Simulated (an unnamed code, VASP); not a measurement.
This is a calculation of CsRe for the unnamed code.

input.yaml

```yaml
crystal:
  lattice:
    - [0.0, 3.42230239, 3.42230239]
    - [3.42230239, 0.0, 3.42230239]
    - [3.42230239, 3.42230239, 0.0]
  atoms:
    - { symbol: Cs, position: [0.25, 0.25, 0.25] }
    - { symbol: Re, position: [0.5, 0.5, 0.5] }
hamiltonian:
  xc: pbe
  pseudopotentials: { kind: paw }
kpoints:
  mp_grid: { grid: [7, 7, 7] }
  band_path:
    path:
      - [[0.0, 0.0, 0.0], [0.5, 0.0, 0.5], [0.5, 0.25, 0.75], [0.375, 0.375, 0.75], [0.0, 0.0, 0.0], [0.5, 0.5, 0.5], [0.625, 0.25, 0.625], [0.5, 0.25, 0.75], [0.5, 0.5, 0.5], [0.375, 0.375, 0.75]]
      - [[0.625, 0.25, 0.625], [0.5, 0.0, 0.5]]
    npoints: 14
scf:
  occupations: { method: fermi_dirac, width: 0.05 }
  n_extra_bands: 6
output:
  forces: true
  stress: true
  eigenvalues: true
  fatbands: false
```

Potentials or basis: unnamed-code PAW.

The run is started by

```bash
$ dft run input.yaml --threads 2 --pin off --max-ram 5632MiB --backend cpu --events-out ev --progress --plain --runs-dir out
```

Set up the same calculation for VASP 6.6.1. Potentials there: VASP PAW PBE potentials, release 54 (Cs_sv, Re).

As run (the cutoff follows the program's own potentials):

Contents of INCAR:

```
PREC = Accurate
ENCUT = 600
EDIFF = 1E-7
ISMEAR = -1
SIGMA = 0.05
LREAL = False
LASPH = True
NELM = 60
ALGO = Fast
ISIF = 2
LWAVE = False
LCHARG = False
LMAXMIX = 4
GGA = PE
NBANDS = 15
```

KPOINTS

```
regular mesh
0
Gamma
  7 7 7
```

File POSCAR:

```
CsRe
1.0
    0.0000000000      3.4223023900      3.4223023900
    3.4223023900      0.0000000000      3.4223023900
    3.4223023900      3.4223023900      0.0000000000
Cs Re
1 1
Direct
    0.2500000000      0.2500000000      0.2500000000
    0.5000000000      0.5000000000      0.5000000000
```

File KPOINTS_OPT:

```
path GXWKGLUWLK,UX
20
line-mode
reciprocal
 0.0000000000  0.0000000000  0.0000000000  G
 0.5000000000  0.0000000000  0.5000000000  X

 0.5000000000  0.0000000000  0.5000000000  X
 0.5000000000  0.2500000000  0.7500000000  W

 0.5000000000  0.2500000000  0.7500000000  W
 0.3750000000  0.3750000000  0.7500000000  K

 0.3750000000  0.3750000000  0.7500000000  K
 0.0000000000  0.0000000000  0.0000000000  G

 0.0000000000  0.0000000000  0.0000000000  G
 0.5000000000  0.5000000000  0.5000000000  L

 0.5000000000  0.5000000000  0.5000000000  L
 0.6250000000  0.2500000000  0.6250000000  U

 0.6250000000  0.2500000000  0.6250000000  U
 0.5000000000  0.2500000000  0.7500000000  W

 0.5000000000  0.2500000000  0.7500000000  W
 0.5000000000  0.5000000000  0.5000000000  L

 0.5000000000  0.5000000000  0.5000000000  L
 0.3750000000  0.3750000000  0.7500000000  K

 0.6250000000  0.2500000000  0.6250000000  U
 0.5000000000  0.0000000000  0.5000000000  X
```

Potentials or basis: VASP PAW PBE potentials, release 54 (Cs_sv, Re).

Command:

```sh
$ cat potpaw_PBE.54/Cs_sv/POTCAR potpaw_PBE.54/Re/POTCAR > POTCAR
$ mpirun -np 1 vasp_std > vasp.out
```

Both were run:

|  | VASP | unnamed code | unnamed code less VASP |
| --- | --- | --- | --- |
| gap on the k mesh at the Fermi level (eV) | none | none | - |
| pressure (GPa) | -0.8 | -1.5 | -0.73 |

A gap of «none» marks a metal or a gap that the smearing closes. The two sets of potentials don't hold the same shells in valence.

Caveats: spin-orbit coupling is left out, which moves the levels of the heavy elements.

Time and hardware:

|  | unnamed code | VASP |
| --- | --- | --- |
| wall time | 5.3 s | not given |
| run on | 2 threads | 1 core |
| processor | Arm Neoverse V2 | Intel Xeon Platinum 8488C (Sapphire Rapids) |
| launch command | `dft run input.yaml --threads 2 --pin off --max-ram 5632MiB --backend cpu --events-out ev --progress --plain --runs-dir out` | `mpirun -np 1 vasp_std > vasp.out` |

Each run was timed once on a shared host, so it is rough. A run may also have computed things that aren't shown. The unnamed code was a development build.
